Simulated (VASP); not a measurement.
# GaS monolayer and its bilayer

Aim: relax GaS monolayer, place its levels against the vacuum, then find how two sheets stack and bind.

Program: VASP 6.6.1. Level of theory: PBE with D3(BJ); plane waves and PAW (Ga, S), in the first sound run; inputs show where later runs differ. Results are calculated unless marked as measured.

## (1) The structure

The cell holds 4 atoms: 2 Ga and 2 S. Its edges and angles: a = 3.640 Å, b = 3.640 Å, c = 22.000 Å, α = 90.0°, β = 90.0°, γ = 120.0°. Vacuum lies along c.

## (2) Relaxing the monolayer

The sheet's cell relaxes in its plane with the atoms, while the vacuum is kept.

The input, INCAR:

```
SYSTEM = GaS
PREC = Normal
ENCUT = 350
EDIFF = 1E-06
NELM = 120
ISMEAR = 0
SIGMA = 0.03
LREAL = .FALSE.
ALGO = Normal
GGA = PE
IVDW = 12
NBANDS = 15
LORBIT = 11
LWAVE = .FALSE.
LCHARG = .FALSE.
KPAR = 4
IBRION = 2
NSW = 50
ISIF = 3
EDIFFG = -0.015
POTIM = 0.4
IDIPOL = 3
LDIPOL = .TRUE.
DIPOL = 0.5 0.5 0.5
LATTICE_CONSTRAINTS = .TRUE. .TRUE. .FALSE.
```

The input, POSCAR:

```
GaS
1.0
    3.6400000000      0.0000000000      0.0000000000
   -1.8200000000      3.1523324698      0.0000000000
    0.0000000000      0.0000000000     22.0000000000
Ga S
2 2
Direct
    0.3333333333      0.6666666667      0.4438636364
    0.3333333333      0.6666666667      0.5561363636
    0.6666666667      0.3333333333      0.3943181818
    0.6666666667      0.3333333333      0.6056818182
```

The input, KPOINTS:

```
Automatic mesh
0
Gamma
12 12 1
0 0 0
```

The projector-augmented-wave data sets are Ga and S (PBE family, release 64).

Started as:

```
mpirun -np 4 vasp_std
```

Output:

```text
[banner, memory and clock lines left out]
running    4 mpi-ranks, on    1 nodes
 distrk:  each k-point on    1 cores,    4 groups
 distr:  one band on    1 cores,    1 groups

 POSCAR found type information on POSCAR GaS
 POSCAR found :  2 types and       4 ions
 LDA part: xc-table for (Slater+PW92), standard interpolation
 POSCAR, INCAR and KPOINTS ok, starting setup
 FFT: planning ... GRIDC
 FFT: planning ... GRID_SOFT
 FFT: planning ... GRID
 WAVECAR not read
 entering main loop
       N       E                     dE             d eps       ncg     rms          rms(c)
DAV:   1     0.108722446121E+03    0.10872E+03   -0.47583E+03   570   0.628E+02
DAV:   2    -0.270081848286E+01   -0.11142E+03   -0.10491E+03   843   0.144E+02
DAV:   3    -0.168140675227E+02   -0.14113E+02   -0.13968E+02   766   0.591E+01
DAV:   4    -0.172097528799E+02   -0.39569E+00   -0.39498E+00   790   0.121E+01
DAV:   5    -0.172204080270E+02   -0.10655E-01   -0.10653E-01   780   0.197E+00    0.896E+00
DAV:   6    -0.167481652829E+02    0.47224E+00   -0.79321E-01   731   0.469E+00    0.599E+00
DAV:   7    -0.166909113006E+02    0.57254E-01   -0.40765E-01   759   0.322E+00    0.101E+00
DAV:   8    -0.166827300567E+02    0.81812E-02   -0.38558E-02   780   0.114E+00    0.534E-01
DAV:   9    -0.166830788476E+02   -0.34879E-03   -0.49867E-03   822   0.446E-01    0.171E-01
DAV:  10    -0.166829877243E+02    0.91123E-04   -0.49978E-04   745   0.134E-01    0.864E-02
DAV:  11    -0.166830327956E+02   -0.45071E-04   -0.21311E-04   787   0.864E-02    0.253E-02
DAV:  12    -0.166830660219E+02   -0.33226E-04   -0.10371E-05   696   0.183E-02    0.294E-02
DAV:  13    -0.166831823367E+02   -0.11631E-03   -0.29155E-05   654   0.233E-02    0.733E-03
DAV:  14    -0.166832274410E+02   -0.45104E-04   -0.50011E-06   766   0.991E-03    0.116E-02
DAV:  15    -0.166833006306E+02   -0.73190E-04   -0.82667E-06   703   0.119E-02    0.643E-03
DAV:  16    -0.166833056242E+02   -0.49936E-05   -0.60418E-07   656   0.404E-03    0.334E-03
DAV:  17    -0.166833152255E+02   -0.96013E-05   -0.65156E-07   537   0.415E-03    0.240E-03
DAV:  18    -0.166833176110E+02   -0.23854E-05   -0.13703E-07   635   0.207E-03    0.155E-03
DAV:  19    -0.166833207160E+02   -0.31050E-05   -0.23121E-07   558   0.179E-03    0.501E-04
DAV:  20    -0.166833220079E+02   -0.12919E-05   -0.29535E-08   586   0.819E-04    0.689E-04
DAV:  21    -0.166833240284E+02   -0.20205E-05   -0.67248E-08   530   0.904E-04    0.309E-04
DAV:  22    -0.166833247578E+02   -0.72935E-06   -0.13323E-08   586   0.511E-04
   1 F= -.17497979E+02 E0= -.17497979E+02  d E =-.174980E+02
 curvature:   0.00 expect dE= 0.000E+00 dE for cont linesearch  0.000E+00
 trial: gam= 0.00000 g(F)=  0.337E-03 g(S)=  0.144E-01 ort = 0.000E+00 (trialstep = 0.100E+01)
 search vector abs. value=  0.147E-01
 bond charge predicted
       N       E                     dE             d eps       ncg     rms          rms(c)
DAV:   1    -0.166910445098E+02   -0.77205E-02   -0.42032E-01   626   0.372E+00    0.887E-01
DAV:   2    -0.166779197040E+02    0.13125E-01   -0.28808E-02   773   0.109E+00    0.347E-01
DAV:   3    -0.166760289067E+02    0.18908E-02   -0.10511E-02   654   0.512E-01    0.121E-01
DAV:   4    -0.166758095132E+02    0.21939E-03   -0.35136E-04   766   0.133E-01    0.836E-02
DAV:   5    -0.166757055090E+02    0.10400E-03   -0.21303E-04   759   0.840E-02    0.465E-02
DAV:   6    -0.166757126158E+02   -0.71068E-05   -0.31773E-05   787   0.299E-02    0.129E-02
DAV:   7    -0.166757092889E+02    0.33269E-05   -0.16317E-05   710   0.225E-02    0.589E-03
DAV:   8    -0.166757106324E+02   -0.13435E-05   -0.72279E-07   518   0.532E-03    0.283E-03
DAV:   9    -0.166757138516E+02   -0.32192E-05   -0.41955E-07   502   0.353E-03    0.295E-03
DAV:  10    -0.166757147683E+02   -0.91672E-06   -0.64465E-08   621   0.176E-03
   2 F= -.17505532E+02 E0= -.17505532E+02  d E =-.755314E-02
[...]
3 F= -.17505537E+02 E0= -.17505537E+02  d E =-.755775E-02
[...]
4 F= -.17507061E+02 E0= -.17507061E+02  d E =-.152428E-02
[...]
5 F= -.17507098E+02 E0= -.17507098E+02  d E =-.156102E-02
 curvature:  -0.69 expect dE=-0.205E-04 dE for cont linesearch -0.930E-08
 ZBRENT: extrapolating
 opt :   1.2130  next Energy=   -17.507098 (dE=-0.156E-02)
 bond charge predicted
       N       E                     dE             d eps       ncg     rms          rms(c)
DAV:   1    -0.166737916709E+02    0.67339E-04   -0.19456E-05   710   0.248E-02    0.359E-03
DAV:   2    -0.166737914504E+02    0.22055E-06   -0.12301E-06   517   0.692E-03
   6 F= -.17507097E+02 E0= -.17507097E+02  d E =-.156027E-02
 curvature:  -0.72 expect dE=-0.219E-04 dE for cont linesearch -0.768E-06
 trial: gam= 0.04056 g(F)=  0.277E-04 g(S)=  0.285E-05 ort =-0.575E-04 (trialstep = 0.104E+01)
 search vector abs. value=  0.310E-04
 reached required accuracy - stopping structural energy minimisation
```

Elapsed: 14 s, on 4 MPI ranks of AMD EPYC 9R45, shared host; peak memory 0.77 GiB; 55 s of CPU time.

Lines that name or quote the potential files are left out of all logs, and their timing lines are given in words.

Parts of OUTCAR (step 2):

```text
ion  position               nearest neighbor table
   1  0.333  0.667  0.444-   3 2.37   3 2.37   3 2.37   2 2.47
   2  0.333  0.667  0.556-   4 2.37   4 2.37   4 2.37   1 2.47
   3  0.667  0.333  0.394-   1 2.37   1 2.37   1 2.37
   4  0.667  0.333  0.606-   2 2.37   2 2.37   2 2.37

  LATTYP: Found a hexagonal cell.
 ALAT       =     3.6400000000
 C/A-ratio  =     6.0439560440

 Subroutine GETGRP returns: Found 12 space group operations
 (whereof 12 operations were pure point group operations)

The static configuration has the point symmetry D_3h.

 Found     19 irreducible k-points:

   k-points           NKPTS =     19   k-points in BZ     NKDIM =     19   number of bands    NBANDS=     15

   dimension x,y,z NGX =    18 NGY =   18 NGZ =  108
   dimension x,y,z NGXF=    36 NGYF=   36 NGZF=  216

   ENCUT  =  350.0 eV  25.72 Ry    5.07 a.u.   5.55  5.55 33.56*2*pi/ulx,y,z

   NELECT =      18.0000    total number of electrons

 k-points in reciprocal lattice and weights: Automatic mesh
   0.00000000  0.00000000  0.00000000       0.007
   0.08333333 -0.00000000  0.00000000       0.042
   0.16666667  0.00000000  0.00000000       0.042
   0.25000000  0.00000000  0.00000000       0.042
   0.33333333  0.00000000  0.00000000       0.042
   0.41666667  0.00000000  0.00000000       0.042
   0.50000000  0.00000000  0.00000000       0.021
   0.08333333  0.08333333  0.00000000       0.042
   0.16666667  0.08333333  0.00000000       0.083
[...]
0.33333333  0.25000000  0.00000000       0.083
   0.33333333  0.33333333  0.00000000       0.014

 Edisp (eV)   -0.83324

 dipolmoment           0.000000      0.000000      0.000000 electrons x Angstroem

 average (electrostatic) potential at core
       1 -20.0787       2 -20.0787       3 -94.1786       4 -94.1786

 E-fermi :  -3.2693

 k-point     1 :       0.0000    0.0000    0.0000
  band No.  band energies     occupation
    ...
      5      -4.2106      2.00000
      6      -4.2106      2.00000
      7      -4.1176      2.00000
      8      -4.1176      2.00000
      9      -3.5095      2.00000
     10      -0.8026      0.00000
     11       0.2776      0.00000
     12       2.0202      0.00000
     13       2.0202      0.00000
     14       2.4603      0.00000
    ...

 k-point     2 :       0.0833   -0.0000    0.0000
  band No.  band energies     occupation
    ...
      5      -4.7135      2.00000
      6      -4.5937      2.00000
      7      -4.3205      2.00000
      8      -4.2153      2.00000
      9      -3.4410      2.00000
     10      -0.4091      0.00000
     11       0.6565      0.00000
     12       1.6724      0.00000
     13       2.1491      0.00000
     14       2.5152      0.00000
    ...

 k-point     3 :       0.1667    0.0000    0.0000
  band No.  band energies     occupation
    ...
      5      -5.6735      2.00000
      6      -5.3991      2.00000
      7      -4.5953      2.00000
      8      -4.4621      2.00000
      9      -3.4051      2.00000
     10       0.1378      0.00000
     11       0.5274      0.00000
     12       1.8878      0.00000
     13       2.4152      0.00000
     14       2.4173      0.00000
    ...

 Edisp (eV)   -0.83331

  Total      -0.01215    -0.01215     0.07985     0.00000     0.00000     0.00000
  in kB      -0.07873    -0.07873     0.51720     0.00000     0.00000     0.00000
  external pressure =        0.12 kB  Pullay stress =        0.00 kB

  energy-cutoff  :      350.00
  volume of cell :      247.36
      direct lattice vectors                 reciprocal lattice vectors
     3.603162775  0.000000000  0.000000000     0.277533951  0.160234301  0.000000000
    -1.801581388  3.120430497  0.000000000     0.000000000  0.320468602  0.000000000
     0.000000000  0.000000000 22.000000000     0.000000000  0.000000000  0.045454545

 POSITION                                       TOTAL-FORCE (eV/Angst)
 -----------------------------------------------------------------------------------
     -0.00000      2.08029      9.77429         0.000000     -0.000000     -0.013432
     -0.00000      2.08029     12.22571         0.000000     -0.000000      0.013432
      1.80158      1.04014      8.67343         0.000000      0.000000     -0.013378
      1.80158      1.04014     13.32657        -0.000000     -0.000000      0.013378
 -----------------------------------------------------------------------------------
    total drift:                                0.000001     -0.000001      0.000000

  FREE ENERGIE OF THE ION-ELECTRON SYSTEM (eV)
  ---------------------------------------------------
  free  energy   TOTEN  =       -17.5070973272 eV

  energy  without entropy=      -17.5070973272  energy(sigma->0) =      -17.50709733

 reached required accuracy - stopping structural energy minimisation

 vacuum level on the upper side and lower side of the slab         2.811         2.811

 total charge
# of ion       s       p       d       tot
------------------------------------------
    1        1.081   1.149   0.159   2.389
    2        1.081   1.149   0.159   2.389
    3        1.349   2.371   0.000   3.720
    4        1.349   2.371   0.000   3.720
--------------------------------------------------
tot          4.860   7.039   0.318  12.217

[... 3 further parts left out ...]
```

The gap is read on the k-mesh alone, so it is an upper bound where the band edges lie off the mesh. The data set Ga keeps the semicore shell frozen, which is cheaper and a little less accurate. The run keeps the 12 symmetry operations of its start, so it cannot find a distortion of lower symmetry.

Step by step:

| step | energy less that of the first step (eV) | largest force (eV/Å) | pressure (GPa) | volume (Å³) |
| --- | --- | --- | --- | --- |
| 1 | 0.0000 | 0.0550 | -0.44 | 252.44 |
| 2 | -0.0076 | 0.1607 | 0.00 | 248.25 |
| 3 | -0.0076 | 0.1618 | 0.00 | 248.22 |
| 4 | -0.0091 | 0.0270 | 0.01 | 247.51 |
| 5 | -0.0091 | 0.0157 | 0.01 | 247.37 |
| 6 | -0.0091 | 0.0134 | 0.01 | 247.36 |

| cell as run | before | after | change |
| --- | --- | --- | --- |
| a (Å) | 3.640 | 3.603 | -1.0 % |
| b (Å) | 3.640 | 3.603 | -1.0 % |

The relaxed structure:

```cif
data_structure
_symmetry_space_group_name_H-M 'P 1'
_symmetry_Int_Tables_number 1
_cell_length_a 3.6032
_cell_length_b 3.6032
_cell_length_c 22.0000
_cell_angle_alpha 90.000
_cell_angle_beta 90.000
_cell_angle_gamma 120.000
_cell_volume 247.36
loop_
_atom_site_label
_atom_site_type_symbol
_atom_site_fract_x
_atom_site_fract_y
_atom_site_fract_z
_atom_site_occupancy
Ga1 Ga 0.33333 0.66667 0.44429 1
Ga2 Ga 0.33333 0.66667 0.55571 1
S3 S 0.66667 0.33333 0.39425 1
S4 S 0.66667 0.33333 0.60575 1
```

This step gave:

| Quantity | Value |
| --- | --- |
| electronic cycles | 46 |
| electrons | 18 |
| free energy (TOTEN) | -17.51 eV |
| Fermi energy | -3.269 eV |
| metallic | no |
| dipole moment | 0, 0, 0 e·Å |
| gap on the k-mesh | 2.543 eV |
| least direct gap on the k-mesh | 2.707 eV |

The run ended after 6 ionic steps, 0.009 eV below its first step, once forces and stress met EDIFFG = -0.015.

## (3) A second relaxation

The plane waves were chosen for the start cell, so the relaxation is repeated from its end.

Changes to INCAR since step 2:

```diff
@@ -17,3 +17,3 @@
 IBRION = 2
-NSW = 50
+NSW = 30
 ISIF = 3
```

The input, POSCAR:

```
GaS
1.0
    3.6031627754      0.0000000000      0.0000000000
   -1.8015813877      3.1204304975      0.0000000000
    0.0000000000      0.0000000000     22.0000000000
Ga S
2 2
Direct
    0.3333333333      0.6666666667      0.4442858712
    0.3333333333      0.6666666667      0.5557141288
    0.6666666667      0.3333333333      0.3942470002
    0.6666666667      0.3333333333      0.6057529998
```

KPOINTS is that of step 2.

Started as:

```
mpirun -np 4 vasp_std
```

Output:

```text
[... set-up lines as in an earlier step ...]
 entering main loop
       N       E                     dE             d eps       ncg     rms          rms(c)
DAV:   1     0.106752353454E+03    0.10675E+03   -0.47779E+03   570   0.628E+02
DAV:   2    -0.309836539414E+01   -0.10985E+03   -0.10293E+03   844   0.140E+02
DAV:   3    -0.168410807007E+02   -0.13743E+02   -0.13601E+02   745   0.583E+01
DAV:   4    -0.172036816007E+02   -0.36260E+00   -0.36187E+00   819   0.116E+01
DAV:   5    -0.172127193743E+02   -0.90378E-02   -0.90370E-02   768   0.182E+00    0.919E+00
DAV:   6    -0.167432289531E+02    0.46949E+00   -0.77425E-01   766   0.463E+00    0.613E+00
DAV:   7    -0.166819392933E+02    0.61290E-01   -0.42131E-01   745   0.329E+00    0.101E+00
DAV:   8    -0.166731464534E+02    0.87928E-02   -0.41198E-02   773   0.117E+00    0.570E-01
DAV:   9    -0.166733926937E+02   -0.24624E-03   -0.50026E-03   822   0.445E-01    0.168E-01
DAV:  10    -0.166732831878E+02    0.10951E-03   -0.55365E-04   780   0.141E-01    0.103E-01
DAV:  11    -0.166732970309E+02   -0.13843E-04   -0.22593E-04   794   0.884E-02    0.257E-02
DAV:  12    -0.166733298021E+02   -0.32771E-04   -0.12926E-05   731   0.202E-02    0.322E-02
DAV:  13    -0.166734573062E+02   -0.12750E-03   -0.36419E-05   640   0.261E-02    0.807E-03
DAV:  14    -0.166735089566E+02   -0.51650E-04   -0.55009E-06   780   0.109E-02    0.109E-02
DAV:  15    -0.166735960708E+02   -0.87114E-04   -0.88265E-06   703   0.127E-02    0.744E-03
DAV:  16    -0.166736015610E+02   -0.54902E-05   -0.75173E-07   656   0.450E-03    0.429E-03
DAV:  17    -0.166736124672E+02   -0.10906E-04   -0.78650E-07   537   0.452E-03    0.243E-03
DAV:  18    -0.166736154162E+02   -0.29490E-05   -0.18360E-07   614   0.224E-03    0.181E-03
DAV:  19    -0.166736186329E+02   -0.32167E-05   -0.18375E-07   558   0.177E-03    0.627E-04
DAV:  20    -0.166736202200E+02   -0.15871E-05   -0.35229E-08   593   0.932E-04    0.742E-04
DAV:  21    -0.166736220600E+02   -0.18400E-05   -0.50006E-08   530   0.811E-04    0.386E-04
DAV:  22    -0.166736230292E+02   -0.96924E-06   -0.19675E-08   593   0.533E-04
   1 F= -.17506929E+02 E0= -.17506929E+02  d E =-.175069E+02
 curvature:   0.00 expect dE= 0.000E+00 dE for cont linesearch  0.000E+00
 trial: gam= 0.00000 g(F)=  0.279E-04 g(S)=  0.974E-06 ort = 0.000E+00 (trialstep = 0.100E+01)
 search vector abs. value=  0.288E-04
 reached required accuracy - stopping structural energy minimisation
```

Wall time 5.4 s (4 MPI ranks); peak memory 0.69 GiB; 20 s of CPU time.

OUTCAR, selected parts (step 3):

```text
  LATTYP: Found a hexagonal cell.
 ALAT       =     3.6031627754
 C/A-ratio  =     6.1057469150

The static configuration has the point symmetry D_3h.

 Found     19 irreducible k-points:

   dimension x,y,z NGX =    16 NGY =   16 NGZ =  108
   dimension x,y,z NGXF=    32 NGYF=   32 NGZF=  216

   ENCUT  =  350.0 eV  25.72 Ry    5.07 a.u.   5.50  5.50 33.56*2*pi/ulx,y,z

   NELECT =      18.0000    total number of electrons

 E-fermi :  -3.2686

 k-point     1 :       0.0000    0.0000    0.0000
  band No.  band energies     occupation
    ...
      5      -4.2100      2.00000
      6      -4.2100      2.00000
      7      -4.1170      2.00000
      8      -4.1170      2.00000
      9      -3.5091      2.00000
     10      -0.8021      0.00000
     11       0.2784      0.00000
     12       2.0210      0.00000
     13       2.0210      0.00000
     14       2.4738      0.00000
    ...

 k-point     2 :       0.0833    0.0000    0.0000
  band No.  band energies     occupation
    ...
      5      -4.7129      2.00000
      6      -4.5932      2.00000
      7      -4.3199      2.00000
      8      -4.2147      2.00000
      9      -3.4406      2.00000
     10      -0.4086      0.00000
     11       0.6571      0.00000
     12       1.6732      0.00000
     13       2.1498      0.00000
     14       2.5260      0.00000
    ...

 Edisp (eV)   -0.83331

  Total      -0.00710    -0.00710     0.07973     0.00000     0.00000     0.00000
  in kB      -0.04602    -0.04602     0.51644     0.00000     0.00000     0.00000
  external pressure =        0.14 kB  Pullay stress =        0.00 kB

  energy-cutoff  :      350.00
  volume of cell :      247.36
      direct lattice vectors                 reciprocal lattice vectors
     3.603162775  0.000000000  0.000000000     0.277533951  0.160234301  0.000000000
    -1.801581388  3.120430498  0.000000000     0.000000000  0.320468602  0.000000000
     0.000000000  0.000000000 22.000000000     0.000000000  0.000000000  0.045454545

 POSITION                                       TOTAL-FORCE (eV/Angst)
 -----------------------------------------------------------------------------------
     -0.00000      2.08029      9.77429        -0.000000     -0.000000     -0.013790
     -0.00000      2.08029     12.22571         0.000000     -0.000000      0.013790
      1.80158      1.04014      8.67343         0.000000      0.000000     -0.013067
      1.80158      1.04014     13.32657         0.000000      0.000000      0.013067
 -----------------------------------------------------------------------------------
    total drift:                                0.000012     -0.000007      0.000000

  FREE ENERGIE OF THE ION-ELECTRON SYSTEM (eV)
  ---------------------------------------------------
  free  energy   TOTEN  =       -17.5069289060 eV

  energy  without entropy=      -17.5069289060  energy(sigma->0) =      -17.50692891

 vacuum level on the upper side and lower side of the slab         2.790         2.790

[... 5 parts as in an earlier step ...]

[... 7 further parts left out ...]
```

Little changed from the start: no atom moved by 0.005 Å and no cell edge by 0.1 %.

This step gave:

```
electronic cycles : 22
```

The start already met the threshold, so nothing moved.

(Continued in part 2 of 5.)

[Lines on the potential files, build, host, timing and source positions are cut from VASP's logs without a mark.]

[Logs are printed without paths, hosts, clocks, repeated set-up lines and the standing remarks that a program may print on its own settings, such as how far it seeks lower states.]

[Hosts, paths, dates, database ids (printed as entryN), source tags and the programs' standing remarks are cut or masked in the printed files.]

[Runs that stopped without an error message from VASP are left out.]

[In band tables of VASP the shares of atoms and orbitals are scaled to a sum of 1 inside the atoms' spheres.]
